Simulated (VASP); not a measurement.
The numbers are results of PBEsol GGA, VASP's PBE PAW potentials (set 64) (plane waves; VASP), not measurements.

VASP input:

**POSCAR**
```
LiTiSe2
1
    3.5607929135     0.0000000000    -0.0000000000
   -1.7803964568     3.0837373769     0.0000000000
   -0.0000000000     0.0000000000     6.4436478162
Li Ti Se
1 1 2
Direct
  0.0000000000   0.0000000000   0.5000000000
  0.0000000000   1.0000000000   1.0000000000
  0.3333330000   0.6666670000   0.2403587111
  0.6666670000   0.3333330000   0.7596412889
```

INCAR:
```
# general
SYSTEM  = LiTiSe2
PREC    = Accurate
ENCUT   = 520
LREAL   = .False.
LASPH   = .True.
ICHARG  = 11

# electronic loop
EDIFF   = 1E-7
NELM    = 100
ALGO    = Normal
LMAXMIX = 4

# smearing
ISMEAR  = 0
SIGMA   = 0.05

# functional
GGA     = PS

# output
LWAVE   = .False.
LCHARG  = .False.
LORBIT  = 11
```

KPOINTS:
```
k-points along high-symmetry lines
10
Line-mode
Reciprocal
  0.000000   0.000000   0.000000 ! GAMMA
  0.500000   0.000000   0.000000 ! M

  0.500000   0.000000   0.000000 ! M
  0.333333   0.333333   0.000000 ! K

  0.333333   0.333333   0.000000 ! K
  0.000000   0.000000   0.000000 ! GAMMA

  0.000000   0.000000   0.000000 ! GAMMA
  0.000000   0.000000   0.500000 ! A

  0.000000   0.000000   0.500000 ! A
  0.500000   0.000000   0.500000 ! L

  0.500000   0.000000   0.500000 ! L
  0.333333   0.333333   0.500000 ! H

  0.333333   0.333333   0.500000 ! H
  0.000000   0.000000   0.500000 ! A

  0.500000   0.000000   0.500000 ! L
  0.500000   0.000000   0.000000 ! M

  0.333333   0.333333   0.500000 ! H
  0.333333   0.333333   0.000000 ! K
```

POTCAR, in this order: Li_sv Ti_sv Se (PBE.64 set). Program: vasp_std. Read from the step before: CHGCAR.

The run wrote:

### OSZICAR
```
       N       E                     dE             d eps       ncg     rms          rms(c)
DAV:   1     0.221228492450E+03    0.22123E+03   -0.12962E+04  3060   0.158E+03
DAV:   2     0.200669764127E+01   -0.21922E+03   -0.21665E+03  3336   0.403E+02
DAV:   3    -0.210826300024E+02   -0.23089E+02   -0.22369E+02  5502   0.109E+02
DAV:   4    -0.221061916185E+02   -0.10236E+01   -0.10202E+01  3792   0.224E+01
DAV:   5    -0.221856732209E+02   -0.79482E-01   -0.79469E-01  5159   0.462E+00
DAV:   6    -0.221868054114E+02   -0.11322E-02   -0.11321E-02  3831   0.569E-01
DAV:   7    -0.221868487934E+02   -0.43382E-04   -0.43380E-04  4949   0.877E-02
DAV:   8    -0.221868495069E+02   -0.71350E-06   -0.71372E-06  4087   0.117E-02
DAV:   9    -0.221868495414E+02   -0.34436E-07   -0.34856E-07  4055   0.214E-03
   1 F= -.22186850E+02 E0= -.22185129E+02  d E =-.344116E-02
```

### OUTCAR
```
 val. band max:        5.8678139795   @ k =   0.1667   0.0000   0.5000

 cond. band min:       5.9303631645   @ k =   0.3889   0.2222   0.5000



 k-point     1 :       0.0000    0.0000    0.0000
  band No.  band energies     occupation
      1     -51.6691      2.00000
      2     -40.0047      2.00000
      3     -28.0409      2.00000
      4     -28.0409      2.00000
      5     -27.9652      2.00000
      6      -8.7910      2.00000
      7      -7.7087      2.00000
      8      -0.4154      2.00000
      9       3.0120      2.00000
     10       3.0121      2.00000
     11       4.1848      2.00000
     12       5.2595      2.00000
     13       5.2596      2.00000
     14       5.8177      1.97269
     15       5.9692      0.03784
     16       5.9692      0.03783
     17       8.4159      0.00000

 k-point     2 :       0.0556    0.0000    0.0000
  band No.  band energies     occupation
      1     -51.6689      2.00000
      2     -40.0046      2.00000
      3     -28.0435      2.00000
      4     -28.0415      2.00000
      5     -27.9647      2.00000
      6      -8.7594      2.00000
      7      -7.6934      2.00000
      8      -0.3756      2.00000
      9       2.8595      2.00000
     10       3.0159      2.00000
     11       4.2593      2.00000
     12       4.8827      2.00000
     13       5.0922      2.00000
     14       5.8385      1.89482
     15       6.0852      0.00000
     16       6.1084      0.00000
     17       8.2088      0.00000

 k-point     3 :       0.1111    0.0000    0.0000
  band No.  band energies     occupation
      1     -51.6683      2.00000
      2     -40.0044      2.00000
      3     -28.0510      2.00000
      4     -28.0432      2.00000
      5     -27.9630      2.00000
      6      -8.6662      2.00000
      7      -7.6486      2.00000
      8      -0.2576      2.00000
      9       2.5170      2.00000
     10       3.0252      2.00000
     11       4.1195      2.00000
     12       4.3747      2.00000
...
```

The density is held fixed in this step, so its total energy and stress have no physical meaning.

The structure comes from a computed database's LiTiSe2 entry (P-3m1); how it stands against other phases isn't given here. It was relaxed first, which changed the volume by -6 %. The electron count is odd and the run is not spin-polarised, which forces a metal.
